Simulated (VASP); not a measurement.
# AlNi3 with r2SCAN + rVV10: from relaxation to properties, part 10 of 13

Aim: relax AlNi3, then compute properties on the relaxed cell. The start is a computed cell from the Materials Project.

VASP 6.6.1, plane waves and PAW; the level of theory is named at each step.

Still holding for the runs below: The magnetic order is the only one that the search above brought to convergence with its moments; longer or canted patterns were not tried. The k-mesh is coarse for a metal.

So far, moment of the cell, from the last line of the log (μB): step 2 (magnetic order: ferromagnetic) 0.855; step 8 (relaxing cell and atoms (r2SCAN + rVV10)) 0.853; step 9 (density, ELF and potential (r2SCAN + rVV10)) 0.854; step 11 (density of states (r2SCAN + rVV10)) 0.895.

## Step 12: Field gradients at the nuclei (r2SCAN + rVV10)

Level of this step: r2SCAN with rVV10, spin-polarised from a ferromagnetic start; plane waves and PAW (Al, Ni) (VASP).

Field gradients probe how far the charge around each nucleus departs from cubic symmetry; LASPH keeps the non-spherical terms inside the spheres.

Input file INCAR:

```
SYSTEM = AlNi3
PREC = Accurate
ENCUT = 400
EDIFF = 1E-07
NELM = 100
ISMEAR = 1
SIGMA = 0.2
LREAL = .FALSE.
ALGO = Normal
METAGGA = R2SCAN
LUSE_VDW = .TRUE.
IVDW_NL = 2
BPARAM = 11.95
CPARAM = 0.0093
LASPH = .TRUE.
NBANDS = 25
ISPIN = 2
MAGMOM = -0.02 0.323 0.323 0.323
LMAXMIX = 4
LORBIT = 11
LWAVE = .FALSE.
LCHARG = .FALSE.
KPAR = 8
LEFG = .TRUE.
```

Input file POSCAR:

```
AlNi3
1.0
    3.5153232948      0.0000000000      0.0000000000
    0.0000000000      3.5153232948      0.0000000000
    0.0000000000      0.0000000000      3.5153232948
Al Ni
1 3
Direct
    0.0000000000      0.0000000000      0.0000000000
    0.0000000000      0.5000000000      0.5000000000
    0.5000000000      0.0000000000      0.5000000000
    0.5000000000      0.5000000000      0.0000000000
```

Input file KPOINTS:

```
Automatic mesh
0
Gamma
6 6 6
0 0 0
```

Potentials, in the order of the species: Al and Ni (PBE family, release 64).

Command:

```bash
mpirun -np 8 vasp_std
```

The log of the run:

```text
[... set-up lines as in an earlier step ...]
 entering main loop
       N       E                     dE             d eps       ncg     rms          rms(c)
Total rVV10 correction in eV:      0.8482919    38.8319069
Total rVV10 correction in eV:      0.8482919    38.8319069
Total rVV10 correction in eV:      0.8482919    38.8319069
Total rVV10 correction in eV:      0.8482919    38.8319069
Total rVV10 correction in eV:      0.8482919    38.8319069
Total rVV10 correction in eV:      0.8482919    38.8319069
Total rVV10 correction in eV:      0.8482919    38.8319069
Total rVV10 correction in eV:      0.8482919    38.8319069
DAV:   1     0.148884127728E+03    0.14888E+03   -0.12178E+04  2040   0.145E+03
DAV:   2    -0.427097919699E+02   -0.19159E+03   -0.17952E+03  2004   0.294E+02
DAV:   3    -0.516458564350E+02   -0.89361E+01   -0.85339E+01  2337   0.861E+01
DAV:   4    -0.517840592423E+02   -0.13820E+00   -0.13808E+00  2396   0.969E+00
DAV:   5    -0.517889861177E+02   -0.49269E-02   -0.49266E-02  2529   0.166E+00    0.208E+01
Total rVV10 correction in eV:      0.7728381    38.8319126
Total rVV10 correction in eV:      0.7728381    38.8319126
Total rVV10 correction in eV:      0.7728381    38.8319126
Total rVV10 correction in eV:      0.7728381    38.8319126
Total rVV10 correction in eV:      0.7728381    38.8319126
Total rVV10 correction in eV:      0.7728381    38.8319126
Total rVV10 correction in eV:      0.7728381    38.8319126
Total rVV10 correction in eV:      0.7728381    38.8319126
DAV:   6    -0.488320775492E+02    0.29569E+01   -0.47509E+01  2233   0.125E+02    0.219E+01
Total rVV10 correction in eV:      0.8067558    38.8319134
Total rVV10 correction in eV:      0.8067558    38.8319134
Total rVV10 correction in eV:      0.8067558    38.8319134
Total rVV10 correction in eV:      0.8067558    38.8319134
Total rVV10 correction in eV:      0.8067558    38.8319134
Total rVV10 correction in eV:      0.8067558    38.8319134
Total rVV10 correction in eV:      0.8067558    38.8319134
Total rVV10 correction in eV:      0.8067558    38.8319134
DAV:   7    -0.434261761717E+02    0.54059E+01   -0.13622E+01  2347   0.625E+01    0.309E+00
Total rVV10 correction in eV:      0.8030565    38.8319130
Total rVV10 correction in eV:      0.8030565    38.8319130
Total rVV10 correction in eV:      0.8030565    38.8319130
Total rVV10 correction in eV:      0.8030565    38.8319130
Total rVV10 correction in eV:      0.8030565    38.8319130
Total rVV10 correction in eV:      0.8030565    38.8319130
Total rVV10 correction in eV:      0.8030565    38.8319130
Total rVV10 correction in eV:      0.8030565    38.8319130
DAV:   8    -0.435040632772E+02   -0.77887E-01   -0.36059E-01  2323   0.563E+00    0.209E+00
Total rVV10 correction in eV:      0.7978462    38.8319130
Total rVV10 correction in eV:      0.7978462    38.8319130
Total rVV10 correction in eV:      0.7978462    38.8319130
Total rVV10 correction in eV:      0.7978462    38.8319130
Total rVV10 correction in eV:      0.7978462    38.8319130
Total rVV10 correction in eV:      0.7978462    38.8319130
Total rVV10 correction in eV:      0.7978462    38.8319130
Total rVV10 correction in eV:      0.7978462    38.8319130
DAV:   9    -0.435015769685E+02    0.24863E-02   -0.56957E-02  2724   0.436E+00    0.854E-01
Total rVV10 correction in eV:      0.7966143    38.8319130
Total rVV10 correction in eV:      0.7966143    38.8319130
Total rVV10 correction in eV:      0.7966143    38.8319130
Total rVV10 correction in eV:      0.7966143    38.8319130
Total rVV10 correction in eV:      0.7966143    38.8319130
Total rVV10 correction in eV:      0.7966143    38.8319130
Total rVV10 correction in eV:      0.7966143    38.8319130
Total rVV10 correction in eV:      0.7966143    38.8319130
DAV:  10    -0.435038120290E+02   -0.22351E-02   -0.13852E-02  2349   0.142E+00    0.409E-01
Total rVV10 correction in eV:      0.7962406    38.8319130
Total rVV10 correction in eV:      0.7962406    38.8319130
Total rVV10 correction in eV:      0.7962406    38.8319130
Total rVV10 correction in eV:      0.7962406    38.8319130
Total rVV10 correction in eV:      0.7962406    38.8319130
Total rVV10 correction in eV:      0.7962406    38.8319130
Total rVV10 correction in eV:      0.7962406    38.8319130
Total rVV10 correction in eV:      0.7962406    38.8319130
DAV:  11    -0.435042052796E+02   -0.39325E-03   -0.14265E-03  2339   0.487E-01    0.222E-01
Total rVV10 correction in eV:      0.7958074    38.8319130
Total rVV10 correction in eV:      0.7958074    38.8319130
Total rVV10 correction in eV:      0.7958074    38.8319130
Total rVV10 correction in eV:      0.7958074    38.8319130
Total rVV10 correction in eV:      0.7958074    38.8319130
Total rVV10 correction in eV:      0.7958074    38.8319130
Total rVV10 correction in eV:      0.7958074    38.8319130
Total rVV10 correction in eV:      0.7958074    38.8319130
DAV:  12    -0.435042828771E+02   -0.77597E-04   -0.45501E-04  2399   0.324E-01    0.782E-02
Total rVV10 correction in eV:      0.7959910    38.8319130
Total rVV10 correction in eV:      0.7959910    38.8319130
Total rVV10 correction in eV:      0.7959910    38.8319130
Total rVV10 correction in eV:      0.7959910    38.8319130
Total rVV10 correction in eV:      0.7959910    38.8319130
Total rVV10 correction in eV:      0.7959910    38.8319130
Total rVV10 correction in eV:      0.7959910    38.8319130
Total rVV10 correction in eV:      0.7959910    38.8319130
DAV:  13    -0.435042583468E+02    0.24530E-04   -0.15356E-04  2276   0.180E-01    0.156E-02
Total rVV10 correction in eV:      0.7960053    38.8319130
Total rVV10 correction in eV:      0.7960053    38.8319130
Total rVV10 correction in eV:      0.7960053    38.8319130
Total rVV10 correction in eV:      0.7960053    38.8319130
Total rVV10 correction in eV:      0.7960053    38.8319130
Total rVV10 correction in eV:      0.7960053    38.8319130
Total rVV10 correction in eV:      0.7960053    38.8319130
Total rVV10 correction in eV:      0.7960053    38.8319130
DAV:  14    -0.435042572675E+02    0.10793E-05   -0.62150E-06  2378   0.289E-02    0.577E-03
Total rVV10 correction in eV:      0.7960153    38.8319130
Total rVV10 correction in eV:      0.7960153    38.8319130
Total rVV10 correction in eV:      0.7960153    38.8319130
Total rVV10 correction in eV:      0.7960153    38.8319130
Total rVV10 correction in eV:      0.7960153    38.8319130
Total rVV10 correction in eV:      0.7960153    38.8319130
Total rVV10 correction in eV:      0.7960153    38.8319130
Total rVV10 correction in eV:      0.7960153    38.8319130
DAV:  15    -0.435042568301E+02    0.43740E-06   -0.90519E-07  2491   0.127E-02    0.197E-03
Total rVV10 correction in eV:      0.7960168    38.8319130
Total rVV10 correction in eV:      0.7960168    38.8319130
Total rVV10 correction in eV:      0.7960168    38.8319130
Total rVV10 correction in eV:      0.7960168    38.8319130
Total rVV10 correction in eV:      0.7960168    38.8319130
Total rVV10 correction in eV:      0.7960168    38.8319130
Total rVV10 correction in eV:      0.7960168    38.8319130
Total rVV10 correction in eV:      0.7960168    38.8319130
DAV:  16    -0.435042564478E+02    0.38237E-06   -0.15319E-07  1442   0.428E-03    0.935E-04
Total rVV10 correction in eV:      0.7960179    38.8319130
Total rVV10 correction in eV:      0.7960179    38.8319130
Total rVV10 correction in eV:      0.7960179    38.8319130
Total rVV10 correction in eV:      0.7960179    38.8319130
Total rVV10 correction in eV:      0.7960179    38.8319130
Total rVV10 correction in eV:      0.7960179    38.8319130
Total rVV10 correction in eV:      0.7960179    38.8319130
Total rVV10 correction in eV:      0.7960179    38.8319130
DAV:  17    -0.435042560713E+02    0.37641E-06   -0.46097E-08  1208   0.299E-03    0.442E-04
Total rVV10 correction in eV:      0.7960180    38.8319130
Total rVV10 correction in eV:      0.7960180    38.8319130
Total rVV10 correction in eV:      0.7960180    38.8319130
Total rVV10 correction in eV:      0.7960180    38.8319130
Total rVV10 correction in eV:      0.7960180    38.8319130
Total rVV10 correction in eV:      0.7960180    38.8319130
Total rVV10 correction in eV:      0.7960180    38.8319130
Total rVV10 correction in eV:      0.7960180    38.8319130
DAV:  18    -0.435042560976E+02   -0.26300E-07   -0.12589E-08  1030   0.148E-03
Total rVV10 correction in eV:      0.7960187    38.8319130
Total rVV10 correction in eV:      0.7960187    38.8319130
Total rVV10 correction in eV:      0.7960187    38.8319130
Total rVV10 correction in eV:      0.7960187    38.8319130
Total rVV10 correction in eV:      0.7960187    38.8319130
Total rVV10 correction in eV:      0.7960187    38.8319130
Total rVV10 correction in eV:      0.7960187    38.8319130
Total rVV10 correction in eV:      0.7960187    38.8319130
Total rVV10 correction in eV:      0.7960183    38.8319130
Total rVV10 correction in eV:      0.7960183    38.8319130
Total rVV10 correction in eV:      0.7960183    38.8319130
Total rVV10 correction in eV:      0.7960183    38.8319130
Total rVV10 correction in eV:      0.7960183    38.8319130
Total rVV10 correction in eV:      0.7960183    38.8319130
Total rVV10 correction in eV:      0.7960183    38.8319130
Total rVV10 correction in eV:      0.7960183    38.8319130
ion   1
     0.0000000     0.0000000     0.0000000     0.0000000     0.0000000     0.0000000
     0.0000349     0.0000000     0.0000000     0.0000000     0.0000000     0.0000000
     0.0000480     0.0000000     0.0000000     0.0000000     0.0000000     0.0000000
     0.0000661     0.0000000     0.0000000     0.0000000     0.0000000     0.0000000
     0.0000910     0.0000000     0.0000000     0.0000000     0.0000000     0.0000000

     0.0000000     0.0000000     0.0000000     0.0000000     0.0000000     0.0000000
     0.0000349     0.0000000     0.0000000     0.0000000     0.0000000     0.0000000
     0.0000480     0.0000000     0.0000000     0.0000000     0.0000000     0.0000000
     0.0000661     0.0000000     0.0000000     0.0000000     0.0000000     0.0000000
     0.0000910     0.0000000     0.0000000     0.0000000     0.0000000     0.0000000

ion   2
     0.0000000    -0.0000000    -0.0000000     1.7786753    -0.0000000    -3.0807560
     0.0000452    -0.0000000    -0.0000000     1.7786753    -0.0000000    -3.0807560
     0.0000622    -0.0000000    -0.0000000     1.7786753    -0.0000000    -3.0807560
     0.0000857    -0.0000000    -0.0000000     1.7786753    -0.0000000    -3.0807559
     0.0001180    -0.0000000    -0.0000000     1.7786752    -0.0000000    -3.0807558

     0.0000000    -0.0000000    -0.0000000    -0.2017784    -0.0000000     0.3494904
     0.0000452    -0.0000000    -0.0000000    -0.2015540    -0.0000000     0.3491018
     0.0000622    -0.0000000    -0.0000000    -0.2014167    -0.0000000     0.3488640
     0.0000857    -0.0000000    -0.0000000    -0.2011872    -0.0000000     0.3484664
     0.0001180    -0.0000000    -0.0000000    -0.2008054    -0.0000000     0.3478052

ion   3
     0.0000000     0.0000000    -0.0000000     1.7786753    -0.0000000     3.0807560
     0.0000452     0.0000000    -0.0000000     1.7786753    -0.0000000     3.0807560
     0.0000622     0.0000000    -0.0000000     1.7786753    -0.0000000     3.0807560
     0.0000857     0.0000000    -0.0000000     1.7786753    -0.0000000     3.0807559
     0.0001180     0.0000000    -0.0000000     1.7786752    -0.0000000     3.0807558

     0.0000000     0.0000000    -0.0000000    -0.2017784    -0.0000000    -0.3494904
     0.0000452     0.0000000    -0.0000000    -0.2015540    -0.0000000    -0.3491018
     0.0000622     0.0000000    -0.0000000    -0.2014167    -0.0000000    -0.3488640
     0.0000857     0.0000000    -0.0000000    -0.2011872    -0.0000000    -0.3484664
     0.0001180     0.0000000    -0.0000000    -0.2008054    -0.0000000    -0.3478052

ion   4
     0.0000000     0.0000000     0.0000000    -3.5573506    -0.0000000    -0.0000000
     0.0000452     0.0000000     0.0000000    -3.5573506    -0.0000000    -0.0000000
     0.0000622     0.0000000     0.0000000    -3.5573506    -0.0000000    -0.0000000
     0.0000857     0.0000000     0.0000000    -3.5573505    -0.0000000    -0.0000000
     0.0001180     0.0000000     0.0000000    -3.5573504    -0.0000000    -0.0000000

     0.0000000     0.0000000     0.0000000     0.4035567    -0.0000000    -0.0000000
     0.0000452     0.0000000     0.0000000     0.4031080    -0.0000000    -0.0000000
     0.0000622     0.0000000     0.0000000     0.4028334    -0.0000000    -0.0000000
     0.0000857     0.0000000     0.0000000     0.4023744    -0.0000000    -0.0000000
     0.0001180     0.0000000     0.0000000     0.4016108    -0.0000000    -0.0000000

   1 F= -.43504256E+02 E0= -.43506748E+02  d E =0.747429E-02  mag=     0.8533
```

Elapsed: 56 s, on 8 MPI ranks of Intel Xeon Platinum 8259CL at 2.50GHz (Skylake/Cascade Lake), shared host; peak memory 1.9 GiB; 7.3 min of CPU time.

Parts of OUTCAR (step 12):

```text
   NELECT =      33.0000    total number of electrons

 E-fermi :   9.8943

 spin component 1
 k-point     1 :       0.0000    0.0000    0.0000
  band No.  band energies     occupation
    ...
     12       9.0536      1.00000
     13       9.3947      1.00117
     14       9.5057      1.00956
     15       9.5057      1.00956
     16       9.5057      1.00956
     17      10.7869     -0.00000
     18      10.7869     -0.00000
     19      10.7869     -0.00000
     20      16.7592      0.00000
     21      16.7592      0.00000
    ...

 k-point     2 :       0.1667    0.0000    0.0000
  band No.  band energies     occupation
    ...
     13       8.9878      1.00000
     14       9.0545      1.00000
     15       9.2684      1.00004
     16       9.5058      1.00958
     17       9.6102      1.03099
     18      11.7607     -0.00000
     19      11.7607     -0.00000
     20      16.7161      0.00000
     21      17.4701      0.00000
     22      19.3067      0.00000
    ...

  Total        0.0062581      0.0062581      0.0062581     -0.0000000     -0.0000000      0.0000000
  in kB        0.2308111      0.2308111      0.2308111     -0.0000000     -0.0000000      0.0000000
  external PRESSURE =       0.2308111 kB  Pullay stress =       0.0000000 kB

  FREE ENERGIE OF THE ION-ELECTRON SYSTEM (eV)
  ---------------------------------------------------
  free  energy   TOTEN  =       -43.5042560976 eV

  energy  without entropy=      -43.5117303908  energy(sigma->0) =      -43.50674753

 Electric field gradients after diagonalization (V/A^2)
 (convention: |V_zz| > |V_xx| > |V_yy|)
----------------------------------------------------------------------
 ion       V_xx      V_yy      V_zz     asymmetry (V_yy - V_xx)/ V_zz
----------------------------------------------------------------------
   1      -0.000     0.000     0.000       0.198
   2       0.966     0.966    -1.933       0.000
   3       0.966     0.966    -1.933       0.000
   4       0.966     0.966    -1.933       0.000
----------------------------------------------------------------------

[... 11 parts as in an earlier step ...]

[... 13 further parts left out ...]
```

This step gave:

```yaml
scf_cycles: 18
bands: 25
irreducible_k_points: 20
fermi_energy: 9.894 eV
pressure: 0.02308 GPa
moment_of_the_cell_from_the_last_line_of_the_log: 0.8533 μB
```

Electric field gradients, by row:

```csv
atom,Vxx (V/Å²),Vyy (V/Å²),Vzz (V/Å²),asymmetry
Al1,0,0,0,-
Ni2,0.966,0.966,-1.933,0
Ni3,0.966,0.966,-1.933,0
Ni4,0.966,0.966,-1.933,0
```

The largest gradient, -1.93 V/Å², sits on Ni2 and like sites; times the quadrupole moment of a nucleus that has one, it gives the coupling that NMR and NQR see.

(Part 10 of 13 ends here.)

[Lines on the potential files, build, host, timing and source positions are cut from VASP's logs without a mark.]

[Logs are printed without paths, hosts, clocks, repeated set-up lines and the standing remarks that a program may print on its own settings, such as how far it seeks lower states.]

[Hosts, paths, dates, database ids (printed as entryN), source tags and the programs' standing remarks are cut or masked in the printed files.]

[A measured line is paired with the nearest computed mode of its activity, which favours agreement.]

[In band tables of VASP the shares of atoms and orbitals are scaled to a sum of 1 inside the atoms' spheres.]
